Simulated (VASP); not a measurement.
These are PBE GGA, VASP's PBE PAW potentials (set 64) (plane waves; VASP) settings.

VASP ran on this input.

KPOINTS:
```
Automatic mesh
0
Gamma
1 1 1
0 0 0
```

**POSCAR**
```
Ga31As32
1
   11.5222104216     0.0000000000     0.0000000000
    0.0000000000    11.5222104216    -0.0000000000
   -0.0000000000    -0.0000000000    11.5222104216
Ga As
31 32
Direct
  0.5000000000   0.0000000000   0.0000000000
  0.7500000000   0.2500000000   0.0000000000
  0.7500000000   0.0000000000   0.2500000000
  0.0000000000   0.0000000000   0.0000000000
  0.2500000000   0.2500000000   0.0000000000
  0.5000000000   0.5000000000   0.0000000000
  0.7500000000   0.7500000000   0.0000000000
  0.2500000000   0.0000000000   0.2500000000
  0.5000000000   0.2500000000   0.2500000000
  0.7500000000   0.5000000000   0.2500000000
  0.5000000000   0.0000000000   0.5000000000
  0.7500000000   0.2500000000   0.5000000000
  0.7500000000   0.0000000000   0.7500000000
  0.0000000000   0.5000000000   0.0000000000
  0.2500000000   0.7500000000   0.0000000000
  0.0000000000   0.2500000000   0.2500000000
  0.2500000000   0.5000000000   0.2500000000
  0.5000000000   0.7500000000   0.2500000000
  0.0000000000   0.0000000000   0.5000000000
  0.2500000000   0.2500000000   0.5000000000
  0.7500000000   0.7500000000   0.5000000000
  0.2500000000   0.0000000000   0.7500000000
  0.5000000000   0.2500000000   0.7500000000
  0.7500000000   0.5000000000   0.7500000000
  0.0000000000   0.7500000000   0.2500000000
  0.0000000000   0.5000000000   0.5000000000
  0.2500000000   0.7500000000   0.5000000000
  0.0000000000   0.2500000000   0.7500000000
  0.2500000000   0.5000000000   0.7500000000
  0.5000000000   0.7500000000   0.7500000000
  0.0000000000   0.7500000000   0.7500000000
  0.6250000000   0.1250000000   0.1250000000
  0.8750000000   0.3750000000   0.1250000000
  0.8750000000   0.1250000000   0.3750000000
  0.1250000000   0.1250000000   0.1250000000
  0.3750000000   0.3750000000   0.1250000000
  0.6250000000   0.6250000000   0.1250000000
  0.8750000000   0.8750000000   0.1250000000
  0.3750000000   0.1250000000   0.3750000000
  0.6254130000   0.3791350000   0.3785160000
  0.8750000000   0.6250000000   0.3750000000
  0.6250000000   0.1250000000   0.6250000000
  0.8750000000   0.3750000000   0.6250000000
  0.8750000000   0.1250000000   0.8750000000
  0.1250000000   0.6250000000   0.1250000000
  0.3750000000   0.8750000000   0.1250000000
  0.1250000000   0.3750000000   0.3750000000
  0.3759360000   0.6266890000   0.3753570000
  0.6250000000   0.8750000000   0.3750000000
  0.1250000000   0.1250000000   0.6250000000
  0.3760740000   0.3791450000   0.6264650000
  0.6245300000   0.6225620000   0.6284130000
  0.8750000000   0.8750000000   0.6250000000
  0.3750000000   0.1250000000   0.8750000000
  0.6250000000   0.3750000000   0.8750000000
  0.8750000000   0.6250000000   0.8750000000
  0.1250000000   0.8750000000   0.3750000000
  0.1250000000   0.6250000000   0.6250000000
  0.3750000000   0.8750000000   0.6250000000
  0.1250000000   0.3750000000   0.8750000000
  0.3750000000   0.6250000000   0.8750000000
  0.6250000000   0.8750000000   0.8750000000
  0.1250000000   0.8750000000   0.8750000000
```

INCAR:
```
ALGO = Fast
EDIFF = 1E-5
EDIFFG = -0.03
ENCUT = 400
GGA = PE
IBRION = 2
ISIF = 2
ISMEAR = 0
ISPIN = 2
ISYM = 0
LASPH = .TRUE.
LCHARG = .FALSE.
LMAXMIX = 4
LORBIT = 10
LREAL = Auto
LWAVE = .TRUE.
MAGMOM = 63*0.0476
NELECT = 251.0
NELM = 100
NELMIN = 4
NSW = 60
NUPDOWN = 3
PREC = Normal
SIGMA = 0.05
SYSTEM = Ga31As32
```

POTCAR, in this order: Ga As (PBE.64 set). Program: vasp_gam.

**Question.** What will the output report for the largest plane-wave count and FFT grid (NGX, NGY, NGZ)?

**Answer.** 
```yaml
largest_plane_wave_count: 13913
FFT grid (NGX, NGY, NGZ): 56 × 56 × 56
```

The cell is a supercell with a defect, built from GaAs (zinc blende): vac_Ga, charge +2.
